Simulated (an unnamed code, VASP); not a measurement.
# AlN: VASP beside the unnamed code, part 2 of 2

Wanted: the spread between two codes on one cell, functional and k mesh. Of the first pair: The structure shown is the start of the unnamed-code relaxation below; VASP solves that cell, so the two are compared at the walk's first step.

VASP 6.6.1 and the unnamed code.

So far: The starting structure; the unnamed code: relaxation, r2SCAN; VASP: single point, r2SCAN, start cell, pair 1.

**3. VASP: single point, r2SCAN, start cell, pair 1 (continued)**

Level of this step: r2SCAN; plane waves and PAW (Al, N) (VASP).

Numbers of over 12 decimals in the logs are rounded to 6 here.

Parts of OUTCAR (step 3):

```text
ion  position               nearest neighbor table
   1  0.333  0.667  0.000-   3 1.88   4 1.95   4 1.95   4 1.95   2 3.08   2 3.08   2 3.08   2 3.08
                             2 3.08   2 3.08
   2  0.667  0.333  0.500-   4 1.88   3 1.95   3 1.95   3 1.95   1 3.08   1 3.08   1 3.08   1 3.08
                             1 3.08   1 3.08
   3  0.333  0.667  0.382-   1 1.88   2 1.95   2 1.95   2 1.95
   4  0.667  0.333  0.882-   2 1.88   1 1.95   1 1.95   1 1.95

  LATTYP: Found a hexagonal cell.
 ALAT       =     3.2200000000
 C/A-ratio  =     1.5276267081

 Subroutine GETGRP returns: Found 12 space group operations
 (whereof  6 operations were pure point group operations)

The static configuration has the point symmetry C_3v.
 The point group associated with its full space group is C_6v.

 Found     40 irreducible k-points:

   k-points           NKPTS =     40   k-points in BZ     NKDIM =     40   number of bands    NBANDS=     14

   dimension x,y,z NGX =    28 NGY =   28 NGZ =   40
   dimension x,y,z NGXF=    56 NGYF=   56 NGZF=   80

   ENCUT  =  580.0 eV  42.63 Ry    6.53 a.u.   6.32  6.32  9.66*2*pi/ulx,y,z

   NELECT =      16.0000    total number of electrons

 k-points in reciprocal lattice and weights: Automatic mesh
   0.00000000  0.00000000  0.00000000       0.003
   0.12500000 -0.00000000  0.00000000       0.016
   0.25000000 -0.00000000  0.00000000       0.016
   0.37500000  0.00000000  0.00000000       0.016
   0.50000000 -0.00000000  0.00000000       0.008
   0.12500000  0.12500000  0.00000000       0.016
   0.25000000  0.12500000  0.00000000       0.031
   0.37500000  0.12500000  0.00000000       0.031
   0.25000000  0.25000000  0.00000000       0.016
[...]
0.25000000  0.25000000  0.50000000       0.016
   0.37500000  0.25000000  0.50000000       0.016

 average (electrostatic) potential at core
       1 -75.3623       2 -75.3623       3 -63.3709       4 -63.3709

 E-fermi :   7.6209

 k-point     1 :       0.0000    0.0000    0.0000
  band No.  band energies     occupation
    ...
      4       4.3272      2.00000
      5       4.3272      2.00000
      6       5.1154      2.00000
      7       5.1154      2.00000
      8       5.4977      2.00000
      9       9.7441      0.00000
     10      11.9355      0.00000
     11      16.5320      0.00000
     12      16.5320      0.00000
     13      16.7034      0.00000
    ...

 k-point     2 :       0.1250   -0.0000    0.0000
  band No.  band energies     occupation
    ...
      4       3.5260      2.00000
      5       4.0915      2.00000
      6       4.3251      2.00000
      7       5.0931      2.00000
      8       5.3889      2.00000
      9      10.6124      0.00000
     10      12.6622      0.00000
     11      15.5384      0.00000
     12      15.8718      0.00000
     13      17.0812      0.00000
    ...

 k-point     3 :       0.2500   -0.0000    0.0000
  band No.  band energies     occupation
    ...
      4       1.9339      2.00000
      5       2.9894      2.00000
      6       3.6376      2.00000
      7       4.9637      2.00000
      8       4.9883      2.00000
      9      11.8666      0.00000
     10      13.1464      0.00000
     11      14.0806      0.00000
     12      15.4944      0.00000
     13      17.4132      0.00000
    ...

  Total       -4.7875537     -4.7875544      0.1450649      0.0000000     -0.0000000     -0.0000000
  in kB     -173.6635670   -173.6635919      5.2620806      0.0000000     -0.0000000     -0.0000000
  external PRESSURE =    -114.0216928 kB  Pullay stress =       0.0000000 kB

  energy-cutoff  :      580.00
  volume of cell :       44.17
      direct lattice vectors                 reciprocal lattice vectors
     3.220000000  0.000000000  0.000000000     0.310559006  0.179301313  0.000000000
    -1.610000000  2.788602000  0.000000000     0.000000000  0.358602626  0.000000000
     0.000000000  0.000000000  4.918958000     0.000000000  0.000000000  0.203295088

 POSITION                                       TOTAL-FORCE (eV/Angst)
 -----------------------------------------------------------------------------------
     -0.00000      1.85907      0.00000        -0.000000      0.000000     -0.456852
      1.61000      0.92953      2.45948         0.000000      0.000000     -0.456852
     -0.00000      1.85907      1.87904        -0.000000      0.000000      0.456852
      1.61000      0.92953      4.33852         0.000000      0.000000      0.456852
 -----------------------------------------------------------------------------------
    total drift:                               -0.000000      0.000000     -0.018175

  FREE ENERGIE OF THE ION-ELECTRON SYSTEM (eV)
  ---------------------------------------------------
  free  energy   TOTEN  =       -38.2769413325 eV

  energy  without entropy=      -38.2769413325  energy(sigma->0) =      -38.27694133

 total charge
# of ion       s       p       d       tot
------------------------------------------
    1        0.356   0.417   0.000   0.773
    2        0.356   0.417   0.000   0.773
    3        1.224   2.627   0.000   3.852
    4        1.224   2.627   0.000   3.852
--------------------------------------------------
tot          3.161   6.088   0.000   9.249

[... 3 further parts left out ...]
```

The run ends at a pressure of -11.40 GPa, with forces up to 0.46 eV/Å.

**4. Comparison**

Known differences besides the potentials themselves: VASP keeps PBE cores, the unnamed code makes them for the functional; fixed occupations in the unnamed code, narrow Gaussian smearing in VASP; the cutoff is 500 eV in the unnamed code and 580 eV in VASP. Total energies have different zeros and are not compared.

Forces (eV/Å; atoms numbered as in POSCAR):

```
atom       unnamed x, y, z          VASP x, y, z
 Al1  0.000, 0.000, -0.449  0.000, 0.000, -0.457
 Al2  0.000, 0.000, -0.449  0.000, 0.000, -0.457
  N3   0.000, 0.000, 0.448   0.000, 0.000, 0.457
  N4   0.000, 0.000, 0.448   0.000, 0.000, 0.457
```

The forces differ by 4.9 meV/Å r.m.s., which is 1.9 % of the r.m.s. force of 0.264 eV/Å (both taken over all components).

**5. The unnamed code: relaxation, r2SCAN**

This run makes the geometry at which the two programs are then compared. The cell compared in this pair holds 43.71 Å³, against 44.17 Å³ for the pair before.

The structure compared here is the end of the unnamed-code relaxation.

This is the run of step 2 again, met here at its other cell.

**6. VASP: single point, r2SCAN, cell relaxed in part, pair 2**

The same cell, functional and mesh now go to VASP, with its own data sets.

INCAR reads:

```
SYSTEM = AlN
PREC = Accurate
ENCUT = 660
EDIFF = 1E-06
NELM = 120
ISMEAR = 0
SIGMA = 0.01
LREAL = .FALSE.
ALGO = Normal
METAGGA = R2SCAN
LASPH = .TRUE.
NBANDS = 14
LORBIT = 11
LWAVE = .FALSE.
LCHARG = .FALSE.
ISIF = 2
GGA_COMPAT = .FALSE.
EFERMI = MIDGAP
LMIXTAU = .TRUE.
KPAR = 2
```

POSCAR reads:

```
AlN
1.0
    3.2200000000      0.0000000000      0.0000000000
   -1.6100000000      2.7886018002      0.0000000000
    0.0000000000      0.0000000000      4.8674740936
Al N
2 2
Direct
    0.3333333333      0.6666666667      0.9950817464
    0.6666666667      0.3333333333      0.4950817464
    0.3333333333      0.6666666667      0.3869182536
    0.6666666667      0.3333333333      0.8869182536
```

KPOINTS reads:

```
Automatic mesh
0
Gamma
8 8 6
0 0 0
```

PAW data sets: Al and N (PBE family, release 64).

Launch:

```sh
$ mpirun -np 2 vasp_std
```

Output:

```text
[banner, memory and clock lines left out]
running    2 mpi-ranks, on    1 nodes
[...]
[... a notice as in an earlier step ...]

 LDA part: xc-table for (None), standard interpolation
 POSCAR, INCAR and KPOINTS ok, starting setup
[...]
entering main loop
       N       E                     dE             d eps       ncg     rms          rms(c)
DAV:   1     0.475413976110E+02    0.47541E+02   -0.86653E+03  1120   0.126E+03
DAV:   2    -0.415856001947E+02   -0.89127E+02   -0.80989E+02  1586   0.244E+02
DAV:   3    -0.468225970996E+02   -0.52370E+01   -0.52077E+01  1498   0.626E+01
DAV:   4    -0.468673980138E+02   -0.44801E-01   -0.44792E-01  1288   0.676E+00
[...]
DAV:  17    -0.382959651208E+02   -0.49195E-04   -0.10583E-04  1264   0.112E-01    0.235E-02
DAV:  18    -0.382960279941E+02   -0.62873E-04   -0.24345E-05  1192   0.667E-02    0.136E-02
DAV:  19    -0.382960278436E+02    0.15057E-06   -0.16078E-06  1080   0.137E-02
   1 F= -.38296028E+02 E0= -.38296028E+02  d E =0.000000E+00
```

Parts of OUTCAR (step 6):

```text
  Total       -4.2727384     -4.2727384     -0.0743575      0.0000000      0.0000000     -0.0000000
  in kB     -156.6285263   -156.6285263     -2.7257704      0.0000000      0.0000000     -0.0000000
  external PRESSURE =    -105.3276077 kB  Pullay stress =       0.0000000 kB

 POSITION                                       TOTAL-FORCE (eV/Angst)
 -----------------------------------------------------------------------------------
     -0.00000      1.85907      4.84353        -0.000000      0.000000     -0.000043
      1.61000      0.92953      2.40980         0.000000     -0.000000     -0.000043
     -0.00000      1.85907      1.88331         0.000000     -0.000000      0.000043
      1.61000      0.92953      4.31705        -0.000000      0.000000      0.000043
 -----------------------------------------------------------------------------------
    total drift:                               -0.000000      0.000000      0.017884

  FREE ENERGIE OF THE ION-ELECTRON SYSTEM (eV)
  ---------------------------------------------------
  free  energy   TOTEN  =       -38.2960278436 eV

  energy  without entropy=      -38.2960278436  energy(sigma->0) =      -38.29602784

[... 1 part as in an earlier step ...]

[... 2 further parts left out ...]
[key lines of the parts left out:]
E-fermi :   7.8640
```

The run ends at a pressure of -10.53 GPa.

**7. Differences**

What differs besides the data sets and the points named for the pairs above, as far as they apply: the cutoff is 500 eV in the unnamed code and 660 eV in VASP; the unnamed code's pressure holds a Pulay correction, VASP's none. Total energies have different zeros and are not compared.

Both answers:

```
              quantity  unnamed   VASP  difference
        pressure (GPa)  -10.18  -10.53       +0.36
gap on the k mesh (eV)   4.117   4.152      -0.035
```

A gap on the mesh is an upper bound, since the band edges may lie between its points.

**8. Summary of results**

| Item | Value |
| --- | --- |
| r.m.s. force difference (single point, r2SCAN, start cell, pair 1) | 1.9 % of the r.m.s. force |
| difference in gap on the k mesh (single point, r2SCAN, cell relaxed in part, pair 2) | -0.035 eV |

The r.m.s. force difference is 1.9 % of the r.m.s. force (single point, r2SCAN, start cell, pair 1), within the 3 % picked in this series as the mark of a large difference. How closely two codes agree says nothing of how well the functional describes the real material.

[Lines on the potential files, build, host, timing and source positions are cut from VASP's logs without a mark.]

[Logs are printed without paths, hosts, clocks, repeated set-up lines and the standing remarks that a program may print on its own settings, such as how far it seeks lower states.]

[Hosts, paths, dates, database ids (printed as entryN), source tags and the programs' standing remarks are cut or masked in the printed files.]

[VASP runs that did not converge can be left out without a line of their own.]
